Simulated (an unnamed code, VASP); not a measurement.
# Cross-check of B3P3H4 (armchair BP ribbon N=3 H edges) between VASP and the unnamed code

One calculation is typed for both programs; each brings its own data sets. How far apart do they land? Of the first pair: The structure shown is the start of the unnamed-code relaxation below; VASP solves that cell, so the two are compared at the walk's first step.

Program: the unnamed code. Level of theory: plane waves, with VASP 6.6.1 beside it; PBE. Results are calculated unless marked as measured.

**1. Set-up**

The cell holds 10 atoms: 3 B, 3 P and 4 H. Its edges and angles: a = 12.612 Å, b = 7.000 Å, c = 5.580 Å, α = 90.0°, β = 90.0°, γ = 90.0°. Vacuum lies along a and b. The structure's axis is c.

**2. The unnamed code: relaxation, PBE**

The unnamed code runs on its default PAW (the set named soft_2) files.

The two programs are compared at the cell with which this relaxation starts, whose forces are those of its first step.

The input, input.yaml:

```yaml
crystal:
  lattice:
    - [12.612, 0.0, 0.0]
    - [0.0, 7.0, 0.0]
    - [0.0, 0.0, 5.58]
  atoms:
    - { symbol: B, position: [0.372273633, 0.5, 0.0] }
    - { symbol: B, position: [0.627714047, 0.5, 0.0] }
    - { symbol: P, position: [0.372273633, 0.5, 0.333333333] }
    - { symbol: P, position: [0.627714047, 0.5, 0.333333333] }
    - { symbol: H, position: [0.277513479, 0.5, 0.456989247] }
    - { symbol: H, position: [0.7224742, 0.5, 0.456989247] }
    - { symbol: B, position: [0.49999384, 0.5, 0.5] }
    - { symbol: P, position: [0.49999384, 0.5, 0.833333333] }
    - { symbol: H, position: [0.293306838, 0.5, 0.896953405] }
    - { symbol: H, position: [0.706680842, 0.5, 0.896953405] }
kpoints:
  mp_grid: { grid: [1, 1, 15] }
scf:
  occupations: { method: fermi_dirac, width: 0.05 }
hamiltonian:
  xc: pbe
relax:
  cell: { fix: [a, b, alpha, beta, gamma] }
  max_steps: 45
  f_tol: 0.03
```

Run with:

```sh
$ dft run input.yaml --threads 4 --pin off --max-ram 16384MiB --backend cpu --events-out ev --progress --plain --runs-dir out
```

Numbers of over 12 decimals in the logs are rounded to 6 here.

The log of the run:

```text
Engine: dft, aarch64-unknown-linux-gnu
Pseudopotentials: kind: paw
Pseudopotential: B, paw, valence charge 3, recommended cutoff 420 eV (normal), B.paw
Pseudopotential: P, paw, valence charge 5, recommended cutoff 420 eV (normal), P.paw
Pseudopotential: H, paw, valence charge 1, recommended cutoff 420 eV (normal), H.paw
Functional definition: PBE
  parameter kappa = 0.804
  parameter beta = 0.066725
  exchange = pbe_x(kappa = kappa, mu = beta*pi^2/3)
  correlation = pbe_c(beta = beta)
Crystal: 10 atoms, lattice volume = 492.625 Å³
Basis set: ecut = 420 eV, 9595 PW (Γ), exchange–correlation on 180×96×80 points (8 copies of the dense FFT grid, shifted against one another)
Bands: 24, of which v1, the nominal top of the filled ones, is band 14 counted from 1 (13 counted from 0)
Symmetry: 4 space group operations
Space group: Pmm2 (ITA 25), of the structure as read, at distance tolerance 7.9e-5 Å
k-points: 8 of 15 (time reversal used)
Non-local potential: B, projectors of the file, l = 0: 2, l = 1: 2, l = 2: 1
Non-local potential: P, projectors of the file, l = 0: 2, l = 1: 2, l = 2: 2
Non-local potential: H, projectors of the file, l = 0: 2, l = 1: 1
PAW form: soft (Blöchl's): semilocal exchange-correlation on the pseudo side does not see the compensation charge
PAW one-centre angular grid: B, 110 points (default); XC on 64 Gauss nodes
PAW one-centre angular grid: P, 110 points (default); XC on 64 Gauss nodes
PAW one-centre angular grid: H, 110 points (default); XC on 64 Gauss nodes
Initial density: superposition of atomic densities (neutral atoms: chi_scale 0, normalization atom), corrected by the library's trained network
Initial wavefunctions: pseudopotential atomic-orbital guess
Functional: x = pbe(κ = 0.804, μ = 0.219515), c = pbe(β = 0.066725)
SCF iter   1: F=—  HF=-2797.538483 eV  |F-HF|=—  |Δ(HF+E_count)|=         —  Δρ=1.44e-3  dr2=2.22e-2  ethr=1.77e-3  ⟨swp⟩=9.4  Hψ=1428  notcnv=0  defer=8
preconditioner: auto → Resta (q_TF=auto, 1.692 Å⁻¹)  ε∞=1.8  [insulator: Δε(μ)=1.454 eV  Ē_g=9.926 eV  σ=0.050 eV  W_gap=1.00  n_scr=38 (ndim 8)  ℏωp=8.9 eV  f_vac=0.627  D(μ)=0.00/eV (n_scr^D=0)  ε∞_Penn≈1.8  vacuum switching on, ρ_ref=7.1e-3 e/Å³]
SCF iter   2: F=—  HF=-2797.548459 eV  |F-HF|=—  |Δ(HF+E_count)|=   9.98e-3  Δρ=6.95e-4  dr2=3.94e-3  ethr=7.92e-5  ⟨swp⟩=4.4  Hψ=436  notcnv=0  defer=23
SCF iter   3: F=—  HF=-2797.552206 eV  |F-HF|=—  |Δ(HF+E_count)|=   3.75e-3  Δρ=2.84e-4  dr2=7.96e-4  ethr=1.41e-5  ⟨swp⟩=3.5  Hψ=338  notcnv=0  defer=23
SCF iter   4: F=—  HF=-2797.553218 eV  |F-HF|=—  |Δ(HF+E_count)|=   1.01e-3  Δρ=8.38e-5  dr2=7.64e-5  ethr=2.84e-6  ⟨swp⟩=3.4  Hψ=338  notcnv=0  defer=23
SCF iter   5: F=—  HF=-2797.553165 eV  |F-HF|=—  |Δ(HF+E_count)|=   5.36e-5  Δρ=3.25e-5  dr2=6.79e-6  ethr=2.73e-7  ⟨swp⟩=2.5  Hψ=309  notcnv=0  defer=23
SCF iter   6: F=—  HF=-2797.553175 eV  |F-HF|=—  |Δ(HF+E_count)|=   1.05e-5  Δρ=9.52e-6  dr2=5.27e-7  ethr=2.43e-8  ⟨swp⟩=2.2  Hψ=269  notcnv=0  defer=23
SCF iter   7: F=-2797.553177 eV  HF=-2797.553177 eV  |F-HF|=1.44e-7  |Δ(HF+E_count)|=   1.45e-6  Δρ=2.59e-6  dr2=2.62e-8  ethr=3.57e-10  ⟨swp⟩=6.0  Hψ=675  notcnv=0
SCF 1 converged in 7 iterations: F = -2797.553177 eV  dr2 = 2.62e-8
  greatest PAW one-centre occupation: 0.775 electrons in one spin orbital (limit 2), on the P atom at site 7 (counted from 0), in its partial waves of l = 0
relax step   1: F+E_penalty+E_count = -2797.55317677 eV  Δ(F+E_penalty+E_count) = +0.000e0 eV  max|allowed force component| = 1.430e0 eV/Å  Δτ_max = 0.0000 Å  P = +0.106 GPa  Ω = 492.625 Å³  fix = [a, b, alpha, beta, gamma]  reactions: a +0.238, b +0.229 GPa  (7 SCF iters, dr2 threshold 1.00e-7 eV, accepted)
[...]
relax step   2: F+E_penalty+E_count = -2797.73390846 eV  Δ(F+E_penalty+E_count) = -1.807e-1 eV  max|allowed force component| = 4.384e-1 eV/Å  Δτ_max = 0.0682 Å  P = +0.015 GPa  Ω = 496.750 Å³  energy of the carried Pulay correction = -8.753e-4 eV  fix = [a, b, alpha, beta, gamma]  reactions: a +0.116, b +0.220 GPa  (6 SCF iters, dr2 threshold 1.00e-6 eV, accepted)
[...]
relax step   3: F+E_penalty+E_count = -2797.75328822 eV  Δ(F+E_penalty+E_count) = -1.938e-2 eV  max|allowed force component| = 7.490e-2 eV/Å  Δτ_max = 0.0193 Å  P = +0.052 GPa  Ω = 497.029 Å³  energy of the carried Pulay correction = -9.343e-4 eV  fix = [a, b, alpha, beta, gamma]  reactions: a -0.011, b +0.217 GPa  (6 SCF iters, dr2 threshold 1.00e-6 eV, accepted)
[...]
relax step   4: F+E_penalty+E_count = -2797.75366431 eV  Δ(F+E_penalty+E_count) = -3.761e-4 eV  max|allowed force component| = 1.056e-2 eV/Å  Δτ_max = 0.0034 Å  P = +0.074 GPa  Ω = 496.908 Å³  energy of the carried Pulay correction = -9.088e-4 eV  fix = [a, b, alpha, beta, gamma]  reactions: a +0.001, b +0.216 GPa  (5 SCF iters, dr2 threshold 3.51e-7 eV, accepted)
[...]
relax step   5: F+E_penalty+E_count = -2797.75462423 eV  Δ(F+E_penalty+E_count) = -9.599e-4 eV  max|allowed force component| = 1.075e-2 eV/Å  Δτ_max = 0.0000 Å  P = +0.075 GPa  Ω = 496.908 Å³  fix = [a, b, alpha, beta, gamma]  reactions: a -0.001, b +0.216 GPa  stress off target by 1.00e-2 GPa on what of the cell is left free  SCF on the basis re-selected at this cell (its energy is not comparable with the rows above)  (6 SCF iters)
basis re-selected at this cell: Δ(F+E_penalty+E_count) = -9.599e-4 eV, ΔP = +0.001 GPa vs the last step (what re-selecting the basis moved, of the pressure what is left beyond the Pulay correction that the steps carried, after the strain that the cell walked since its last selection, with what the two solves' SCF thresholds leave and, on support functions, any second-order correction that the steps lacked; it is no m [...]
SCF converged after 6 iterations
Free energy (F): -2797.754624 eV
Harris-Foulkes:  -2797.754624 eV  (|F-HF|=1.93e-9)
Internal energy: -2797.754624 eV  (E = F + TS)
E sigma→0 (E₀):  -2797.754624 eV
Entropy (-TS):   -0.000000 eV (-0.000 meV/atom)
Fermi energy:    -2.230451 eV
--- Per-component energies (eV) ---
  E_band       = -239.022225
  E_kinetic    = 407.637238
  E_local      = -2612.024471  (includes V_loc(G=0)·N_el)
  E_nonlocal   = 144.876367
  E_hartree    = 1095.997204
  E_xc         = -313.368061
  E_vxc        = -337.759054  (∫ρ·V_xc dr)
  E_paw        = -1946.530893  (= ΣΔE_a)
  E_vpaw       = -33.741703  (= ΣTr[D̂ρ^β])
  E_aug_tail   = -0.005048  (compensation charges beyond the density's cutoff)
  E_ewald      = 425.663039
  E_smearing   = -0.000000  (= −TS)
  E_closure    = -0.000000  (closes the sum)
  Σ components = -2797.754624   (vs F -2797.754624, Δ=0.00e0)
--- Forces (eV/Å), atoms counted from 1 ---
  atom   1  B      0.00433655    -0.00000000    -0.01075176
  atom   2  B     -0.00433655    -0.00000000    -0.01075176
  atom   3  P     -0.00251941     0.00000000     0.00871597
  atom   4  P      0.00251941     0.00000000     0.00871597
  atom   5  H      0.00171826     0.00000000    -0.00291450
  atom   6  H     -0.00171826     0.00000000    -0.00291450
  atom   7  B      0.00000000     0.00000000    -0.00380673
  atom   8  P     -0.00000000    -0.00000000     0.00439849
  atom   9  H     -0.00114657    -0.00000000     0.00465226
  atom  10  H      0.00114657    -0.00000000     0.00465226
  max |Σ_I F_I| component: 4.33e-6 eV/Å
--- Stress (GPa, compression-positive) ---
       -0.001019      -0.000000      -0.000000
       -0.000000       0.216055       0.000000
       -0.000000       0.000000       0.009998
  P = ⅓ Tr σ = 0.0750 GPa (0.750 kbar)
--- Relaxed structure (4 steps of the walk, 4 accepted, 1 SCFs on fresh bases) ---
  F+E_penalty+E_count = -2797.75462423 eV   max|allowed force component| = 1.075e-2 eV/Å   (the final SCF, on the basis selected at the relaxed cell)
  cell:  # Å, volume = 496.9085 Å³
    - [12.612, 0.0, 0.0]
    - [0.0, 7.0, 0.0]
    - [0.0, 0.0, 5.628522]
  atoms:
    - { symbol: B, position: [0.372912, 0.5, 0.00207916] }
    - { symbol: B, position: [0.627088, 0.5, 0.00207916] }
    - { symbol: P, position: [0.378176, 0.5, 0.325575] }
    - { symbol: P, position: [0.621824, 0.5, 0.325575] }
    - { symbol: H, position: [0.281455, 0.5, 0.451218] }
    - { symbol: H, position: [0.718545, 0.5, 0.451218] }
    - { symbol: B, position: [0.500000, 0.5, 0.505648] }
    - { symbol: P, position: [0.500000, 0.5, 0.839457] }
    - { symbol: H, position: [0.289162, 0.5, 0.902518] }
    - { symbol: H, position: [0.710838, 0.5, 0.902518] }
```

Elapsed: 13 s, on 4 threads of Arm Neoverse V1, shared host; peak memory 0.69 GiB.

**3. VASP: single point, PBE, start cell, pair 1**

The same cell, functional, mesh and smearing now go to VASP, with its own data sets.

Lines of VASP's logs that name or quote its potential files are left out.

The input, INCAR:

```
SYSTEM = B3P3H4
PREC = Accurate
ENCUT = 420
EDIFF = 1E-06
NELM = 120
ISMEAR = -1
SIGMA = 0.05
LREAL = .FALSE.
ALGO = Normal
GGA = PE
NBANDS = 24
LORBIT = 11
LWAVE = .FALSE.
LCHARG = .FALSE.
ISIF = 2
LASPH = .TRUE.
GGA_COMPAT = .FALSE.
EFERMI = MIDGAP
KPAR = 2
```

The input, POSCAR:

```
B3P3H4
1.0
   12.6120000000      0.0000000000      0.0000000000
    0.0000000000      7.0000000000      0.0000000000
    0.0000000000      0.0000000000      5.5800000000
B P H
3 3 4
Direct
    0.3722798129      0.5000000000      0.0000000000
    0.6277201871      0.5000000000      0.0000000000
    0.5000000000      0.5000000000      0.5000000000
    0.3722798129      0.5000000000      0.3333333333
    0.6277201871      0.5000000000      0.3333333333
    0.5000000000      0.5000000000      0.8333333333
    0.2775196638      0.5000000000      0.4569892473
    0.7224803362      0.5000000000      0.4569892473
    0.2933130352      0.5000000000      0.8969534050
    0.7066869648      0.5000000000      0.8969534050
```

The input, KPOINTS:

```
Automatic mesh
0
Gamma
1 1 15
0 0 0
```

The projector-augmented-wave data sets are B, P and H (PBE family, release 64).

Run with:

```sh
$ mpirun -np 2 vasp_std
```

The log of the run:

```text
[banner, memory and clock lines left out]
running    2 mpi-ranks, on    1 nodes
 distrk:  each k-point on    1 cores,    2 groups
 distr:  one band on    1 cores,    1 groups

 POSCAR found type information on POSCAR B P H
 POSCAR found :  3 types and      10 ions
 LDA part: xc-table for (Slater+PW92), standard interpolation
 POSCAR, INCAR and KPOINTS ok, starting setup
 FFT: planning ... GRIDC
 FFT: planning ... GRID_SOFT
 FFT: planning ... GRID
 WAVECAR not read
 entering main loop
       N       E                     dE             d eps       ncg     rms          rms(c)
DAV:   1     0.148598374724E+03    0.14860E+03   -0.80115E+03   384   0.689E+02
DAV:   2    -0.301927202904E+02   -0.17879E+03   -0.17303E+03   552   0.149E+02
DAV:   3    -0.528079767901E+02   -0.22615E+02   -0.22517E+02   496   0.611E+01
DAV:   4    -0.533674099045E+02   -0.55943E+00   -0.55821E+00   560   0.114E+01
DAV:   5    -0.533812470970E+02   -0.13837E-01   -0.13835E-01   632   0.165E+00    0.138E+01
DAV:   6    -0.500320021211E+02    0.33492E+01   -0.85714E+00   480   0.108E+01    0.787E+00
DAV:   7    -0.492057305775E+02    0.82627E+00   -0.17670E+00   520   0.577E+00    0.272E+00
DAV:   8    -0.490728158559E+02    0.13291E+00   -0.28422E-01   544   0.207E+00    0.664E-01
DAV:   9    -0.490599992183E+02    0.12817E-01   -0.14669E-02   584   0.521E-01    0.280E-01
DAV:  10    -0.490555197271E+02    0.44795E-02   -0.29159E-03   560   0.281E-01    0.143E-01
DAV:  11    -0.490556650024E+02   -0.14528E-03   -0.11813E-03   464   0.162E-01    0.893E-02
DAV:  12    -0.490562389920E+02   -0.57399E-03   -0.44805E-03   416   0.249E-01    0.534E-02
DAV:  13    -0.490585990348E+02   -0.23600E-02   -0.24654E-04   520   0.827E-02    0.270E-02
DAV:  14    -0.490609223514E+02   -0.23233E-02   -0.14229E-04   480   0.583E-02    0.240E-02
DAV:  15    -0.490617480384E+02   -0.82569E-03   -0.45772E-05   472   0.294E-02    0.111E-02
DAV:  16    -0.490622526694E+02   -0.50463E-03   -0.63737E-05   440   0.323E-02    0.628E-03
DAV:  17    -0.490623100504E+02   -0.57381E-04   -0.30847E-06   496   0.784E-03    0.292E-03
DAV:  18    -0.490623738840E+02   -0.63834E-04   -0.98824E-06   400   0.124E-02    0.101E-03
DAV:  19    -0.490623773387E+02   -0.34547E-05   -0.19837E-07   456   0.186E-03    0.548E-04
DAV:  20    -0.490623833583E+02   -0.60196E-05   -0.55095E-07   352   0.248E-03    0.276E-04
DAV:  21    -0.490623841428E+02   -0.78458E-06   -0.50004E-08   328   0.810E-04
   1 F= -.49062384E+02 E0= -.49062384E+02  d E =-.138707E-06
```

(Part 1 of 2 ends here.)

[Lines on the potential files, build, host, timing and source positions are cut from VASP's logs without a mark.]

[Logs are printed without paths, hosts, clocks, repeated set-up lines and the standing remarks that a program may print on its own settings, such as how far it seeks lower states.]

[Hosts, paths, dates, database ids (printed as entryN), source tags and the programs' standing remarks are cut or masked in the printed files.]

[VASP runs that did not converge can be left out without a line of their own.]
